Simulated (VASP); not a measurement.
Computed with LDA (Ceperley-Alder, Perdew-Zunger), VASP's LDA PAW potentials (set 64) (plane waves; VASP).

VASP ran on this input.

**KPOINTS**
```
Regular mesh
0
gamma
  6 6 1
0 0 0
```

### POSCAR
```
Sb2Te3
1
    4.2610176409     0.0000000000     0.0000000000
   -2.1305088204     3.6901493028     0.0000000000
   -0.0000000000    -0.0000000000    29.5819214916
Sb Te
6 9
Direct
  0.3333330000   0.6666670000   0.0654828080
  0.3333330000   0.6666670000   0.2678511920
  0.0000000000   1.0000000000   0.3988158080
  0.0000000000   0.0000000000   0.6011841920
  0.6666670000   0.3333330000   0.7321488080
  0.6666670000   0.3333330000   0.9345171920
  0.0000000000   0.0000000000   0.0000000000
  0.0000000000   0.0000000000   0.2107714751
  0.6666670000   0.3333330000   0.1225615249
  0.6666670000   0.3333330000   0.3333330000
  0.6666670000   0.3333330000   0.5441044751
  0.3333330000   0.6666670000   0.4558955249
  0.3333330000   0.6666670000   0.6666670000
  0.3333330000   0.6666670000   0.8774384751
  0.0000000000   0.0000000000   0.7892285249
```

INCAR:
```
! general
SYSTEM  = Sb2Te3
PREC    = Accurate
ENCUT   = 480
LREAL   = Auto
LASPH   = T   ! aspherical one-centre terms

! electronic loop
EDIFF   = 1E-6
NELM    = 100
ALGO    = Normal
LMAXMIX = 4   ! l cut-off of mixed one-centre charges

! smearing
ISMEAR  = 0
SIGMA   = 0.05   ! width (eV)

! ions
IBRION  = 2   ! conjugate gradients
NSW     = 60   ! most ionic steps
ISIF    = 3
EDIFFG  = -0.02

! output
LWAVE   = F
LCHARG  = F
```

POTCAR, in this order: Sb Te (LDA.64 set). Program: vasp_std.

Question: What will the output report for the number of irreducible k-points (NKPTS), largest plane-wave count, number of space-group operations, FFT grid (NGX, NGY, NGZ)?

Answer: 
* **number of irreducible k-points (NKPTS)**: 7
* **largest plane-wave count**: 11163
* **number of space-group operations**: 12
* **FFT grid (NGX, NGY, NGZ)**: 30 × 30 × 216

The compound is Sb2Te3 in the tetradymite structure. This run relaxes it. Symmetry was kept, so distortions that lower it aren't found. The start is the result of an earlier pass.
